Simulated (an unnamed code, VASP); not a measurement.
# HfO2 in two plane-wave programs, part 2 of 3

Wanted: the spread between two codes on one cell, functional and k mesh. The cell is taken from a series of runs on this material, whose earlier steps may have relaxed, scaled, displaced or heated it; both programs get it as it stands.

VASP 6.6.1 and the unnamed code.

So far: Starting point; the unnamed code: zone-centre phonons, PBE, pair 1.

### 3. VASP: zone-centre phonons, PBE, pair 1

Level of this step: PBE; plane waves and PAW (Hf_pv, O) (VASP).

The same cell, functional and mesh now go to VASP, with its own data sets.

Lines of VASP's logs that name or quote its potential files are left out.

Input file INCAR:

```
SYSTEM = HfO2
PREC = Accurate
ENCUT = 600
EDIFF = 1E-08
NELM = 120
ISMEAR = 0
SIGMA = 0.01
LREAL = .FALSE.
ALGO = Normal
GGA = PE
NBANDS = 17
LASPH = .TRUE.
LORBIT = 11
LWAVE = .FALSE.
LCHARG = .FALSE.
ISIF = 2
IBRION = 8
GGA_COMPAT = .FALSE.
EFERMI = MIDGAP
NELMDL = -8
KPAR = 2
```

Input file POSCAR:

```
HfO2
1.0
    3.2116894412      0.0000000000      0.0000000000
   -1.6058447206      2.7814046451      0.0000000000
    0.0000000000      0.0000000000     28.7000000000
Hf O
1 2
Direct
    0.3333333333      0.6666666667      0.3484320557
    0.6666666666      0.3333333334      0.3886225855
    0.6666666666      0.3333333334      0.3082415259
```

Input file KPOINTS:

```
Automatic mesh
0
Gamma
12 12 1
0 0 0
```

The projector-augmented-wave data sets are Hf_pv and O (PBE family, release 64).

Started as:

```
$ mpirun -np 2 vasp_std
```

Numbers of over 12 decimals in the logs are rounded to 6 here.

Output:

```text
[banner, memory and clock lines left out]
running    2 mpi-ranks, on    1 nodes
 distrk:  each k-point on    1 cores,    2 groups
 distr:  one band on    1 cores,    1 groups

 POSCAR found type information on POSCAR HfO
 POSCAR found :  2 types and       3 ions
 LDA part: xc-table for (Slater+PW92), standard interpolation
 POSCAR, INCAR and KPOINTS ok, starting setup
 FFT: planning ... GRIDC
 FFT: planning ... GRID_SOFT
 FFT: planning ... GRID
 WAVECAR not read
 entering main loop
       N       E                     dE             d eps       ncg     rms          rms(c)
DAV:   1     0.148377851994E+03    0.14838E+03   -0.10722E+04   798   0.106E+03
DAV:   2    -0.119118734824E+02   -0.16029E+03   -0.15418E+03   906   0.222E+02
DAV:   3    -0.335460411594E+02   -0.21634E+02   -0.21563E+02   769   0.847E+01
DAV:   4    -0.339403795778E+02   -0.39434E+00   -0.39300E+00   995   0.125E+01
DAV:   5    -0.339440433271E+02   -0.36637E-02   -0.36600E-02   865   0.119E+00
DAV:   6    -0.339441190753E+02   -0.75748E-04   -0.75727E-04   960   0.167E-01
DAV:   7    -0.339441215083E+02   -0.24330E-05   -0.24323E-05   907   0.269E-02
DAV:   8    -0.339441216111E+02   -0.10277E-06   -0.10271E-06   962   0.530E-03    0.432E+01
DAV:   9    -0.283305204583E+02    0.56136E+01   -0.27715E+01   719   0.351E+01    0.420E+01
DAV:  10    -0.281012352513E+02    0.22929E+00   -0.16074E+00   802   0.881E+00    0.331E+01
DAV:  11    -0.280560738575E+02    0.45161E-01   -0.69962E-01   823   0.731E+00    0.137E+01
DAV:  12    -0.280108394932E+02    0.45234E-01   -0.91197E-02   747   0.246E+00    0.829E-01
DAV:  13    -0.280110661277E+02   -0.22663E-03   -0.60386E-03   907   0.531E-01    0.766E-01
DAV:  14    -0.280109557676E+02    0.11036E-03   -0.33784E-04   876   0.121E-01    0.385E-01
[...]
DAV:  23    -0.280111786944E+02   -0.61621E-05   -0.24063E-07   813   0.114E-03    0.690E-04
DAV:  24    -0.280111800244E+02   -0.13300E-05   -0.21144E-08   762   0.371E-04    0.832E-05
DAV:  25    -0.280111813354E+02   -0.13110E-05   -0.34681E-08   766   0.420E-04    0.339E-04
DAV:  26    -0.280111815274E+02   -0.19204E-06   -0.80482E-10   707   0.121E-04    0.126E-04
DAV:  27    -0.280111817526E+02   -0.22511E-06   -0.28866E-09   678   0.150E-04    0.107E-04
DAV:  28    -0.280111817864E+02   -0.33851E-07    0.26705E-10   625   0.625E-05    0.196E-05
DAV:  29    -0.280111817979E+02   -0.11509E-07    0.44111E-10   476   0.338E-05    0.123E-05
DAV:  30    -0.280111818051E+02   -0.72191E-08    0.48905E-10   467   0.251E-05
   1 F= -.28011182E+02 E0= -.28011182E+02  d E =0.000000E+00
 Linear response reoptimize wavefunctions to high precision
DAV:   1    -0.280111818082E+02   -0.30541E-08    0.47761E-10   614   0.207E-05
DAV:   2    -0.280111818082E+02   -0.30923E-10    0.49071E-10   413   0.305E-06
 Linear response DOF=           4
 Linear response progress:
  Degree of freedom:   1/  4
       N       E                     dE             d eps       ncg     rms          rms(c)
RMM:   1    -0.219180136178E+00   -0.21918E+00    0.27101E+00  2921   0.103E+01
RMM:   2    -0.214066802921E+00    0.51133E-02   -0.26704E-02  3885   0.118E+00    0.945E-01
RMM:   3    -0.213537181654E+00    0.52962E-03   -0.82723E-04  4726   0.179E-01    0.532E-01
RMM:   4    -0.212772122718E+00    0.76506E-03   -0.14864E-04  5289   0.962E-02    0.186E-01
RMM:   5    -0.212518721910E+00    0.25340E-03   -0.30225E-04  5295   0.349E-02    0.239E-02
RMM:   6    -0.212517049283E+00    0.16726E-05   -0.63968E-05  5295   0.117E-02    0.217E-02
RMM:   7    -0.212513266083E+00    0.37832E-05   -0.51350E-05  5920   0.313E-03    0.195E-02
RMM:   8    -0.212497744200E+00    0.15522E-04    0.10362E-06  5155   0.221E-03    0.503E-03
RMM:   9    -0.212498754751E+00   -0.10106E-05   -0.92916E-06  5561   0.722E-04    0.279E-03
RMM:  10    -0.212498070277E+00    0.68447E-06   -0.30269E-06  5998   0.270E-04    0.152E-03
RMM:  11    -0.212497694824E+00    0.37545E-06   -0.71484E-07  5556   0.127E-04    0.200E-04
RMM:  12    -0.212497793782E+00   -0.98958E-07   -0.57062E-07  5648   0.614E-05    0.846E-05
RMM:  13    -0.212497800242E+00   -0.64598E-08   -0.27749E-07  6033   0.277E-05    0.310E-05
RMM:  14    -0.212497791997E+00    0.82452E-08   -0.74738E-08  5342   0.143E-05    0.138E-05
 first order change of Fermi-energy  -0.70638E-04
 force on displaced ion       1 direction 1 :  -9.652   0.001   0.000
 Linear response progress:
  Degree of freedom:   2/  4
       N       E                     dE             d eps       ncg     rms          rms(c)
RMM:   1    -0.311251543065E+00   -0.31125E+00    0.23366E+00   885   0.963E+00
RMM:   2    -0.302992031205E+00    0.82595E-02   -0.34234E-02   975   0.125E+00    0.491E-01
RMM:   3    -0.300800904882E+00    0.21911E-02   -0.17454E-03  1164   0.221E-01    0.277E-01
RMM:   4    -0.299756189865E+00    0.10447E-02   -0.12268E-03  1225   0.217E-01    0.177E-01
RMM:   5    -0.299370550038E+00    0.38564E-03   -0.39324E-04  1310   0.794E-02    0.130E-01
RMM:   6    -0.299119838965E+00    0.25071E-03   -0.55055E-04  1219   0.138E-01    0.250E-02
RMM:   7    -0.299172982496E+00   -0.53144E-04   -0.30077E-05  1207   0.279E-02    0.208E-02
RMM:   8    -0.299206386940E+00   -0.33404E-04   -0.11591E-05  1218   0.134E-02    0.959E-03
RMM:   9    -0.299207630503E+00   -0.12436E-05   -0.61314E-06  1260   0.605E-03    0.366E-03
RMM:  10    -0.299206768191E+00    0.86231E-06   -0.69978E-06  1249   0.830E-03    0.603E-03
RMM:  11    -0.299206651838E+00    0.11635E-06   -0.18272E-05  1243   0.358E-03    0.247E-03
RMM:  12    -0.299206862340E+00   -0.21050E-06   -0.19103E-05  1222   0.236E-03    0.170E-03
RMM:  13    -0.299207074972E+00   -0.21263E-06   -0.10048E-05  1252   0.103E-03    0.107E-03
RMM:  14    -0.299207911179E+00   -0.83621E-06   -0.52176E-06  1257   0.906E-04    0.569E-04
RMM:  15    -0.299207629065E+00    0.28211E-06   -0.31531E-06  1303   0.302E-04    0.351E-04
RMM:  16    -0.299207336710E+00    0.29236E-06   -0.14421E-06  1250   0.273E-04    0.801E-05
RMM:  17    -0.299207554007E+00   -0.21730E-06   -0.12496E-06  1235   0.191E-04    0.891E-05
RMM:  18    -0.299207548197E+00    0.58097E-08   -0.71151E-07  1292   0.742E-05    0.565E-05
RMM:  19    -0.299207577558E+00   -0.29360E-07   -0.27030E-07  1257   0.110E-04    0.605E-05
RMM:  20    -0.299207606419E+00   -0.28862E-07   -0.15208E-07  1265   0.390E-05    0.928E-06
RMM:  21    -0.299207606440E+00   -0.20125E-10   -0.75480E-08  1212   0.264E-05    0.224E-05
 first order change of Fermi-energy   0.26997E-04
 force on displaced ion       1 direction 3 :   0.000   0.000 -24.121
 Linear response progress:
  Degree of freedom:   3/  4
       N       E                     dE             d eps       ncg     rms          rms(c)
RMM:   1    -0.361489992429E+00   -0.36149E+00    0.30319E-01  5750   0.379E+00
RMM:   2    -0.357877630528E+00    0.36124E-02   -0.82530E-03  3800   0.612E-01    0.539E-01
RMM:   3    -0.359107460032E+00   -0.12298E-02   -0.74400E-04  3898   0.176E-01    0.326E-01
RMM:   4    -0.361361902666E+00   -0.22544E-02   -0.68535E-04  3716   0.180E-01    0.294E-02
RMM:   5    -0.361022953912E+00    0.33895E-03   -0.42420E-05  4142   0.363E-02    0.202E-02
RMM:   6    -0.360918807972E+00    0.10415E-03   -0.36714E-06  4347   0.124E-02    0.103E-02
RMM:   7    -0.360924180450E+00   -0.53725E-05   -0.14011E-07  4447   0.345E-03    0.562E-03
RMM:   8    -0.360923077610E+00    0.11028E-05    0.69754E-07  4750   0.103E-03    0.371E-03
RMM:   9    -0.360926689058E+00   -0.36114E-05    0.76252E-07  4577   0.680E-04    0.150E-03
RMM:  10    -0.360928376027E+00   -0.16870E-05    0.46022E-07  4578   0.532E-04    0.142E-04
RMM:  11    -0.360927256827E+00    0.11192E-05    0.31455E-07  4373   0.125E-04    0.564E-05
RMM:  12    -0.360927400569E+00   -0.14374E-06   -0.59995E-08  5007   0.396E-05    0.231E-05
RMM:  13    -0.360927501267E+00   -0.10070E-06    0.57141E-09  4778   0.138E-05    0.230E-05
RMM:  14    -0.360927486270E+00    0.14996E-07   -0.14051E-08  4625   0.724E-06    0.117E-05
RMM:  15    -0.360927503868E+00   -0.17598E-07   -0.52048E-09  4286   0.498E-06    0.304E-06
RMM:  16    -0.360927497490E+00    0.63783E-08   -0.37409E-09  3918   0.335E-06    0.122E-06
 first order change of Fermi-energy  -0.80913E-04
 force on displaced ion       2 direction 1 :  -0.356   0.004   0.002
 Linear response progress:
  Degree of freedom:   4/  4
       N       E                     dE             d eps       ncg     rms          rms(c)
RMM:   1    -0.404941084603E+00   -0.40494E+00    0.26492E-01  1345   0.368E+00
RMM:   2    -0.397766655047E+00    0.71744E-02   -0.83980E-03   946   0.596E-01    0.520E-01
RMM:   3    -0.398302947229E+00   -0.53629E-03   -0.13910E-03  1009   0.215E-01    0.386E-01
RMM:   4    -0.399661588090E+00   -0.13586E-02   -0.16014E-03  1069   0.223E-01    0.895E-02
RMM:   5    -0.399568247885E+00    0.93340E-04   -0.26453E-04  1009   0.902E-02    0.341E-02
RMM:   6    -0.399377816148E+00    0.19043E-03   -0.21679E-05  1084   0.261E-02    0.208E-02
RMM:   7    -0.399244014325E+00    0.13380E-03   -0.43524E-06  1099   0.139E-02    0.893E-03
RMM:   8    -0.399220651717E+00    0.23363E-04   -0.87075E-07  1127   0.389E-03    0.399E-03
RMM:   9    -0.399188591791E+00    0.32060E-04   -0.87535E-07  1123   0.307E-03    0.137E-03
RMM:  10    -0.399164130751E+00    0.24461E-04   -0.24924E-06  1159   0.460E-03    0.249E-03
RMM:  11    -0.399151403367E+00    0.12727E-04   -0.64968E-07  1153   0.192E-03    0.588E-04
RMM:  12    -0.399145220636E+00    0.61827E-05   -0.36341E-07  1179   0.118E-03    0.175E-04
RMM:  13    -0.399143387753E+00    0.18329E-05   -0.26887E-07  1202   0.954E-04    0.375E-04
RMM:  14    -0.399142350170E+00    0.10376E-05   -0.41096E-07  1190   0.413E-04    0.598E-05
RMM:  15    -0.399141674447E+00    0.67572E-06   -0.25685E-07  1209   0.220E-04    0.724E-05
RMM:  16    -0.399141199945E+00    0.47450E-06    0.42413E-08  1207   0.150E-04    0.734E-05
RMM:  17    -0.399141021129E+00    0.17882E-06    0.34511E-08  1195   0.992E-05    0.878E-06
RMM:  18    -0.399140982812E+00    0.38317E-07    0.44219E-08  1182   0.785E-05    0.189E-05
RMM:  19    -0.399140939015E+00    0.43797E-07   -0.50883E-09  1115   0.593E-05    0.234E-06
RMM:  20    -0.399140933250E+00    0.57656E-08    0.18954E-08  1063   0.158E-05    0.166E-06
 first order change of Fermi-energy  -0.21397E+01
 force on displaced ion       2 direction 3 :   0.000   0.000 -19.427
 Linear response finished
```

From OUTCAR (step 3):

```text
ion  position               nearest neighbor table
   1  0.333  0.667  0.348-   2 2.18   3 2.18   2 2.18   3 2.18   2 2.18   3 2.18
   2  0.667  0.333  0.389-   1 2.18   1 2.18   1 2.18
   3  0.667  0.333  0.308-   1 2.18   1 2.18   1 2.18

  LATTYP: Found a hexagonal cell.
 ALAT       =     3.2116894412
 C/A-ratio  =     8.9361068451

 Subroutine GETGRP returns: Found 12 space group operations
 (whereof  6 operations were pure point group operations)

The static configuration has the point symmetry C_3v.
 The point group associated with its full space group is D_3h.

 Found     19 irreducible k-points:

   k-points           NKPTS =     19   k-points in BZ     NKDIM =     19   number of bands    NBANDS=     17

   dimension x,y,z NGX =    28 NGY =   28 NGZ =  240
   dimension x,y,z NGXF=    56 NGYF=   56 NGZF=  480

   ENCUT  =  600.0 eV  44.10 Ry    6.64 a.u.   6.41  6.41 57.32*2*pi/ulx,y,z

   NELECT =      22.0000    total number of electrons

 k-points in reciprocal lattice and weights: Automatic mesh
   0.00000000  0.00000000  0.00000000       0.007
   0.08333333  0.00000000  0.00000000       0.042
   0.16666667  0.00000000  0.00000000       0.042
   0.25000000 -0.00000000  0.00000000       0.042
   0.33333333  0.00000000  0.00000000       0.042
   0.41666667 -0.00000000  0.00000000       0.042
   0.50000000 -0.00000000  0.00000000       0.021
   0.08333333  0.08333333  0.00000000       0.042
   0.16666667  0.08333333  0.00000000       0.083
[...]
0.33333333  0.25000000  0.00000000       0.083
   0.33333333  0.33333333  0.00000000       0.014

 average (electrostatic) potential at core
       1 -48.4185       2 -80.1993       3 -80.1993

  Total       -4.2024087     -4.2024087     -0.4080503      0.0000000     -0.0000000      0.0000000
  in kB      -26.2620880    -26.2620880     -2.5500262      0.0000000     -0.0000000      0.0000000
  external PRESSURE =     -18.3580674 kB  Pullay stress =       0.0000000 kB

  energy-cutoff  :      600.00
  volume of cell :      256.38
      direct lattice vectors                 reciprocal lattice vectors
     3.211689441  0.000000000  0.000000000     0.311362608  0.179765285  0.000000000
    -1.605844721  2.781404645  0.000000000     0.000000000  0.359530571  0.000000000
     0.000000000  0.000000000 28.700000000     0.000000000  0.000000000  0.034843206

 POSITION                                       TOTAL-FORCE (eV/Angst)
 -----------------------------------------------------------------------------------
     -0.00000      1.85427     10.00000         0.000000      0.000000      0.000000
      1.60584      0.92713     11.15347        -0.000000      0.000000     -0.141300
      1.60584      0.92713      8.84653        -0.000000      0.000000      0.141300
 -----------------------------------------------------------------------------------
    total drift:                                0.000000     -0.000000     -0.000076

 Eigenvectors and eigenvalues of the dynamical matrix
 ----------------------------------------------------

   1 f  =   20.233543 THz   127.131097 2PiTHz  674.918332 cm-1    83.679171 meV
             X         Y         Z           dx          dy          dz
     -0.000000  1.854270 10.000000     0.000000   -0.000000   -0.000000
      1.605845  0.927135 11.153468    -0.000000    0.000000   -0.707107
      1.605845  0.927135  8.846532    -0.000000    0.000000    0.707107

   2 f  =   14.734852 THz    92.581808 2PiTHz  491.501770 cm-1    60.938426 meV
             X         Y         Z           dx          dy          dz
     -0.000000  1.854270 10.000000     0.000000   -0.000000    0.390025
      1.605845  0.927135 11.153468    -0.000000    0.000000   -0.651107
      1.605845  0.927135  8.846532    -0.000000    0.000000   -0.651107

   3 f  =    9.318576 THz    58.550338 2PiTHz  310.834227 cm-1    38.538515 meV
             X         Y         Z           dx          dy          dz
     -0.000000  1.854270 10.000000     0.390131    0.000001    0.000000
      1.605845  0.927135 11.153468    -0.651075   -0.000002   -0.000000
      1.605845  0.927135  8.846532    -0.651075   -0.000002    0.000000

   4 f  =    9.318576 THz    58.550338 2PiTHz  310.834227 cm-1    38.538515 meV
             X         Y         Z           dx          dy          dz
     -0.000000  1.854270 10.000000    -0.000001    0.390131    0.000000
      1.605845  0.927135 11.153468     0.000002   -0.651075    0.000000
      1.605845  0.927135  8.846532     0.000002   -0.651075   -0.000000

   5 f/i=    0.001918 THz     0.012049 2PiTHz    0.063964 cm-1     0.007931 meV
             X         Y         Z           dx          dy          dz
     -0.000000  1.854270 10.000000    -0.000000   -0.000000    0.920804
      1.605845  0.927135 11.153468    -0.000000   -0.000000    0.275789
      1.605845  0.927135  8.846532    -0.000000   -0.000000    0.275789

   6 f/i=    0.002280 THz     0.014323 2PiTHz    0.076037 cm-1     0.009427 meV
             X         Y         Z           dx          dy          dz
     -0.000000  1.854270 10.000000    -0.910054    0.139998   -0.000000
      1.605845  0.927135 11.153468    -0.272657    0.041944   -0.000000
      1.605845  0.927135  8.846532    -0.272657    0.041944   -0.000000

   7 f/i=    0.002280 THz     0.014323 2PiTHz    0.076037 cm-1     0.009427 meV
             X         Y         Z           dx          dy          dz
     -0.000000  1.854270 10.000000     0.139998    0.910054    0.000000
      1.605845  0.927135 11.153468     0.041944    0.272657    0.000000
      1.605845  0.927135  8.846532     0.041944    0.272657    0.000000

   8 f/i=    7.921930 THz    49.774957 2PiTHz  264.247155 cm-1    32.762457 meV
             X         Y         Z           dx          dy          dz
     -0.000000  1.854270 10.000000    -0.000000    0.000000   -0.000000
      1.605845  0.927135 11.153468     0.000003   -0.707107   -0.000000
      1.605845  0.927135  8.846532    -0.000003    0.707107    0.000000

   9 f/i=    7.921930 THz    49.774957 2PiTHz  264.247155 cm-1    32.762457 meV
             X         Y         Z           dx          dy          dz
     -0.000000  1.854270 10.000000    -0.000000    0.000000   -0.000000
      1.605845  0.927135 11.153468     0.707107    0.000003   -0.000000
      1.605845  0.927135  8.846532    -0.707107   -0.000003   -0.000000

 ELASTIC MODULI CONTR FROM IONIC RELAXATION (kBar)
 Direction    XX          YY          ZZ          XY          YZ          ZX
 --------------------------------------------------------------------------------
 XX         -11.8702     -3.9285    -59.6689      0.0000      0.0000      0.0000
 YY          -3.9285    -11.8702    -59.6689     -0.0000     -0.0000     -0.0000
 ZZ         -59.6689    -59.6689   -450.7185      0.0000     -0.0000     -0.0000
 XY           0.0000     -0.0000      0.0000     -3.9709      0.0000      0.0000
 YZ           0.0000     -0.0000     -0.0000      0.0000     -0.0000      0.0000
 ZX           0.0000     -0.0000     -0.0000      0.0000      0.0000      0.0000
 --------------------------------------------------------------------------------
```

### 4. Side by side

Known differences besides the potentials themselves: fixed occupations in the unnamed code, narrow Gaussian smearing in VASP; the unnamed code cuts the interaction across the vacuum, VASP repeats the sheet without a dipole correction; the data sets hold 38 valence electrons in the unnamed code (on its PAW soft_1 files) and 22 in VASP; the cutoff is 420 eV in the unnamed code and 600 eV in VASP. Total energies have different zeros and are not compared.

The two programs side by side:

```csv
quantity,unnamed code,VASP,difference
"optical mode 1 to 2 (imaginary, printed as negative) (cm⁻¹)",-257.5,-264.2,+6.7
optical mode 3 to 4 (cm⁻¹),317.8,310.8,+2.23 %
optical mode 5 (cm⁻¹),500.0,491.5,+1.73 %
optical mode 6 (cm⁻¹),677.2,674.9,+0.34 %
```

Modes are paired by rising frequency, not by their patterns, so a pair may set unlike modes beside each other; they are those without the splitting of longitudinal modes. Where the cell holds vacuum, a pressure given here is an average over it and none of the material.

[end of part 2 of 3]

[Lines on the potential files, build, host, timing and source positions are cut from VASP's logs without a mark.]

[Logs are printed without paths, hosts, clocks, repeated set-up lines and the standing remarks that a program may print on its own settings, such as how far it seeks lower states.]

[Hosts, paths, dates, database ids (printed as entryN), source tags and the programs' standing remarks are cut or masked in the printed files.]

[VASP runs that did not converge can be left out without a line of their own.]
